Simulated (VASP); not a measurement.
# LiH (I4/mmm) in VASP: single point with LDA

Aim: the single point of LiH with LDA.

All numbers are computed with VASP 6.6.1; they aren't measurements. Logs are shortened: lines on timing, memory, paths and dates and some standing lists are left out, and cuts for length are marked.

### 1 The cell of the first run

The structure is tetragonal, space group I4/mmm (No. 139). The conventional cell has a = 2.878 Å, b = 2.878 Å, c = 3.876 Å, α = 90.00°, β = 90.00°, γ = 90.00°. H (site symmetry 4/mmm) has 6 Li at 1.94 to 2.04 Å within 2.6 Å. Within 2.6 Å of Li (site symmetry 4/mmm) lie 6 H at 1.94 to 2.04 Å.

### 2 Single point, LDA

INCAR

```
PREC = Accurate
ENCUT = 520
EDIFF = 1E-6
ISMEAR = 0
SIGMA = 0.01
LREAL = F
LASPH = T
NELM = 60
ALGO = Normal
ISIF = 2
LWAVE = F
LCHARG = F
NBANDS = 12
```

KPOINTS

```
regular mesh
0
Gamma
  8 8 6
```

POSCAR

```
LiH
1.0
    2.8780000000      0.0000000000      0.0000000000
    0.0000000000      2.8780000000      0.0000000000
    0.0000000000      0.0000000000      3.8756202977
H Li
2 2
Direct
    0.0000000000      0.0000000000      0.0000000000
    0.5000000000      0.5000000000      0.5000000000
    0.5000000000      0.5000000000      0.0000000000
    0.0000000000      0.0000000000      0.5000000000
```

Potentials or basis: VASP PAW LDA potentials, release 64 (H, Li_sv).

The run is started by

```
$ cat potpaw_LDA.64/H/POTCAR potpaw_LDA.64/Li_sv/POTCAR > POTCAR
$ mpirun -np 1 vasp_std > vasp.out
```

OUTCAR:

```text
PREC = Accurate
   ENCUT = 520
   EDIFF = 1E-6
   ISMEAR = 0
   LREAL = F
   LASPH = T
   NELM = 60
   ISIF = 2

 ion  position               nearest neighbor table
   1  0.000  0.000  0.000-
   2  0.500  0.500  0.500-
   3  0.500  0.500  0.000-
   4  0.000  0.000  0.500-

  LATTYP: Found a simple tetragonal cell.
 ALAT       =     2.8780000000
 C/A-ratio  =     1.3466366566

  Lattice vectors:

 A1 = (   2.8780000000,   0.0000000000,   0.0000000000)
 A2 = (   0.0000000000,   2.8780000000,   0.0000000000)
 A3 = (   0.0000000000,   0.0000000000,   3.8756202977)

Analysis of symmetry for initial positions (statically):
=====================================================================
 Subroutine PRICEL returns following result:

  LATTYP: Found a body centered tetragonal cell.
 ALAT       =     2.8780000000
 C/A-ratio  =     1.3466366566

  Lattice vectors:

 A1 = (  -1.4390000000,  -1.4390000000,  -1.9378101488)
 A2 = (   1.4390000000,   1.4390000000,  -1.9378101489)
 A3 = (   1.4390000000,  -1.4390000000,   1.9378101488)

   2 primitive cells build up your supercell.

 Routine SETGRP: Setting up the symmetry group for a
 simple tetragonal supercell.

 Subroutine GETGRP returns: Found 16 space group operations
 (whereof 16 operations were pure point group operations)
 out of a pool of 16 trial point group operations.

The static configuration has the point symmetry D_4h.

Analysis of symmetry for dynamics (positions and initial velocities):
=====================================================================
 Subroutine PRICEL returns following result:

  LATTYP: Found a body centered tetragonal cell.
 ALAT       =     2.8780000000
 C/A-ratio  =     1.3466366566

  Lattice vectors:

 A1 = (  -1.4390000000,  -1.4390000000,  -1.9378101488)
 A2 = (   1.4390000000,   1.4390000000,  -1.9378101489)
 A3 = (   1.4390000000,  -1.4390000000,   1.9378101488)

   2 primitive cells build up your supercell.

 Routine SETGRP: Setting up the symmetry group for a
 simple tetragonal supercell.

 Subroutine GETGRP returns: Found 16 space group operations
 (whereof 16 operations were pure point group operations)
 out of a pool of 16 trial point group operations.

The dynamic configuration has the point symmetry D_4h.

 Subroutine INISYM returns: Found 16 space group operations
 (whereof 16 operations are pure point group operations),
 and found     2 'primitive' translations

----------------------------------------------------------------------------------------

                                     Primitive cell

  volume of cell :      16.0507

  direct lattice vectors                    reciprocal lattice vectors
    -1.439000000 -1.439000000 -1.937810149    -0.000000000 -0.347463516 -0.258023213
     1.439000000  1.439000000 -1.937810149     0.347463516 -0.000000000 -0.258023213
     1.439000000 -1.439000000  1.937810149     0.347463516 -0.347463516  0.000000000

  length of vectors
     2.810080101  2.810080101  2.810080101     0.432789641  0.432789641  0.491387617

  position of ions in fractional coordinates (direct lattice)
     0.000000000  0.000000000  0.000000000
     0.500000000  0.500000000  0.000000000

  ion indices of the primitive-cell ions
   primitive index   ion index
                 1           1
                 2           4

----------------------------------------------------------------------------------------

 KPOINTS: regular mesh

Automatic generation of k-mesh.
 Grid dimensions read from file:
 generate k-points for:    8    8    6

 Generating k-lattice:

  Cartesian coordinates                     Fractional coordinates (reciprocal lattice)
     0.043432940  0.000000000  0.000000000     0.125000000  0.000000000  0.000000000
     0.000000000  0.043432940  0.000000000     0.000000000  0.125000000  0.000000000
     0.000000000  0.000000000  0.043003869     0.000000000  0.000000000  0.166666667

  Length of vectors
     0.043432940  0.043432940  0.043003869

  Shift w.r.t. Gamma in fractional coordinates (k-lattice)
     0.000000000  0.000000000  0.000000000

 Subroutine IBZKPT returns following result:
 ===========================================

 Found     60 irreducible k-points:

 Following reciprocal coordinates:
            Coordinates               Weight
  0.000000  0.000000  0.000000      1.000000
  0.125000  0.000000  0.000000      4.000000
  0.250000  0.000000  0.000000      4.000000
  0.375000  0.000000  0.000000      4.000000
  0.500000  0.000000  0.000000      2.000000
  0.125000  0.125000  0.000000      4.000000
[... 16 lines left out ...]
  0.375000  0.125000  0.166667     16.000000
  0.500000  0.125000  0.166667      8.000000
 [... further k-points ...]
   k-points           NKPTS =     60   k-points in BZ     NKDIM =     60   number of bands    NBANDS=     12
   number of dos      NEDOS =    301   number of ions     NIONS =      4
   total plane-waves  NPLWV =  17280
   dimension x,y,z NGX =    24 NGY =   24 NGZ =   30
   dimension x,y,z NGXF=    48 NGYF=   48 NGZF=   60
   ions per type =               2   2
   NGX,Y,Z   is equivalent  to a cutoff of  13.86, 13.86, 12.87 a.u.
   NGXF,Y,Z  is equivalent  to a cutoff of  27.73, 27.73, 25.74 a.u.
 SYSTEM =  unknown system
   PREC   = accura    normal or accurate (medium, high low for compatibility)
   ISTART =      0    job   : 0-new  1-cont  2-samecut
   ICHARG =      2    charge: 1-file 2-atom 10-const
   ISPIN  =      1    spin polarized calculation?
   LNONCOLLINEAR =      F non collinear calculations
   LSORBIT =      F    spin-orbit coupling
   LASPH  =      T    aspherical Exc in radial PAW
   ENCUT  =  520.0 eV  38.22 Ry    6.18 a.u.   5.35  5.35  7.21*2*pi/ulx,y,z
   NELM   =     60;   NELMIN=  2; NELMDL= -5     # of ELM steps
   EDIFF  = 0.1E-05   stopping-criterion for ELM
   LREAL  =      F    real-space projection
   EDIFFG = 0.1E-04   stopping-criterion for IOM
   NSW    =      0    number of steps for IOM
   IBRION =     -1    ionic relax: 0-MD 1-quasi-New 2-CG
   NFREE  =      0    steps in history (QN), initial steepest desc. (CG)
   ISIF   =      2    stress and relaxation
   ISYM   =      2    0-nonsym 1-usesym 2-fastsym
   POTIM  = 0.5000    time-step for ionic-motion
   TEBEG  =    0.0;   TEEND  =   0.0 temperature during run
   PSTRESS=    0.0 pullay stress
   NELECT =       8.0000    total number of electrons
   NUPDOWN=      -1.0000    fix difference up-down
   EMIN   =  10.00;   EMAX   =-10.00  energy-range for DOS
   EFERMI =   0.00;   METHOD = LEGACY
   ISMEAR =     0;   SIGMA  =   0.01  broadening in eV -4-tet -1-fermi 0-gaus
   EFERMI_NEDOS =   21; number of points for ismear=-14 and -15
   IALGO  =     38    algorithm
   IMIX   =      4    mixing-type and parameters
     AMIX     =   0.40;   BMIX     =  1.00
     AMIX_MAG =   1.60;   BMIX_MAG =  1.00
  volume/ion in A,a.u.               =       8.03        54.16
  Fermi-wavevector in a.u.,A,eV,Ry     =   1.030221  1.946836 14.440626  1.061356
  Thomas-Fermi vector in A             =   2.164309
   LORBIT       =      0    0 simple, 1 ext, 2 COOP (PROOUT), +10 PAW based schemes
   GGA     = CA    functional components
   LHFCALC =     F    Hartree Fock is set to
   AEXX    =    0.0000 exact exchange contribution
   IVDW    =     0    specifies the selected vdW correction
   LEPSILON=     F    determine dielectric tensor
   LRPA    =     F    only Hartree local field effects (RPA)
 non-spin polarized calculation
 Gauss-broadening in eV      SIGMA  =   0.01
  energy-cutoff  :      520.00
  volume of cell :       32.10
 maximum number of plane-waves:       886
 NGX is ok and might be reduce to    24
   NGX = 11   NGY = 11   NGZ = 15

 number of electron       7.9999985 magnetization

 Free energy of the ion-electron system (eV)
  ---------------------------------------------------
  ext. energy  EPLUGINS =         0.00000000
  ---------------------------------------------------
  free energy    TOTEN  =       -12.96162273 eV

  energy without entropy =      -12.96162273  energy(sigma->0) =      -12.96162273

 E-fermi :   0.6376     XC(G=0):  -8.8146

 val. band max:        0.4714951359   @ k =   0.0000   0.0000   0.0000
 cond. band min:       2.6109793563   @ k =   0.5000   0.5000   0.0000
 fundamental gap:      2.1394842204
 Fermi energy:         0.6375682876

 k-point     1 :       0.0000    0.0000    0.0000
  band No.  band energies     occupation
      1     -43.2419      2.00000
      2     -43.1669      2.00000
      3      -5.3443      2.00000
      4       0.4715      2.00000
      5       3.2816      0.00000
      6      10.1144      0.00000
      7      10.1144      0.00000
      8      13.4007      0.00000
      9      16.3306      0.00000
     10      17.0349      0.00000
     11      17.3911      0.00000
     12      17.8138      0.00000

 k-point     2 :       0.1250    0.0000    0.0000
  band No.  band energies     occupation
      1     -43.2369      2.00000
      2     -43.1676      2.00000
      3      -5.1647      2.00000
      4       0.3374      2.00000
      5       3.5589      0.00000
      6       8.6320      0.00000
      7      10.3893      0.00000
      8      15.0207      0.00000
      9      15.3824      0.00000
     10      15.8905      0.00000
     11      17.2555      0.00000
     12      17.3018      0.00000
[... 301 lines left out ...]
 k-point    23 :       0.3750    0.1250    0.1667
  band No.  band energies     occupation
      1     -43.2007      2.00000
      2     -43.1777      2.00000
      3      -3.4328      2.00000
      4      -1.3251      2.00000
      5       5.1860      0.00000
      6       7.9581      0.00000
      7       8.1308      0.00000
      8      11.8605      0.00000
      9      12.7547      0.00000
     10      13.9788      0.00000
     11      16.0920      0.00000
     12      16.7460      0.00000

 k-point    24 :       0.5000    0.1250    0.1667
  band No.  band energies     occupation
      1     -43.1870      2.00000
      2     -43.1870      2.00000
      3      -2.3574      2.00000
      4      -2.3574      2.00000
      5       6.2218      0.00000
      6       6.2218      0.00000
      7       9.6921      0.00000
      8       9.6921      0.00000
      9      13.5428      0.00000
     10      13.5428      0.00000
     11      16.1386      0.00000
     12      16.1386      0.00000

 [... further k-points ...]

------------------------ aborting loop because EDIFF is reached ----------------------------------------

  FORCE on cell =-STRESS in cart. coord.  units (eV):
  Direction    XX          YY          ZZ          XY          YZ          ZX
  --------------------------------------------------------------------------------------
  -------------------------------------------------------------------------------------
  Total       -0.7706865     -0.7706865     -0.0468039      0.0000000      0.0000000     -0.0000000
  in kB      -38.4649819    -38.4649819     -2.3359855      0.0000000      0.0000000     -0.0000000
  external PRESSURE =     -26.4219831 kB  Pullay stress =       0.0000000 kB

 VOLUME and BASIS-vectors are now :
 -----------------------------------------------------------------------------
  energy-cutoff  :      520.00
  volume of cell :       32.10
      direct lattice vectors                 reciprocal lattice vectors
     2.878000000  0.000000000  0.000000000     0.347463516  0.000000000  0.000000000
     0.000000000  2.878000000  0.000000000     0.000000000  0.347463516  0.000000000
     0.000000000  0.000000000  3.875620298     0.000000000  0.000000000  0.258023213

 POSITION                                       TOTAL-FORCE (eV/Angst)
 -----------------------------------------------------------------------------------
      0.00000      0.00000      0.00000         0.000000      0.000000     -0.000000
      1.43900      1.43900      1.93781        -0.000000     -0.000000     -0.000000
      1.43900      1.43900      0.00000        -0.000000     -0.000000      0.000000
      0.00000      0.00000      1.93781         0.000000      0.000000     -0.000000
 -----------------------------------------------------------------------------------
    total drift:                                0.000000     -0.000000     -0.000000

  FREE ENERGIE OF THE ION-ELECTRON SYSTEM (eV)
  ---------------------------------------------------
  free  energy   TOTEN  =       -12.9616227303 eV

  energy  without entropy=      -12.9616227303  energy(sigma->0) =      -12.96162273
```

Run time: 7.9 s. Hardware: 1 thread of Intel Xeon Platinum 8488C (Sapphire Rapids), shared host; peak memory 0.14 GiB.

What came out:

```
Free energy            : -12.9616 eV
Band gap on the k mesh : 2.14 eV
```

Caveat: the cutoff is under 1.25 times the usual one of these potentials, so pressure, stress and relaxed cells hold a basis-set (Pulay) error. A k mesh can miss the band edges.
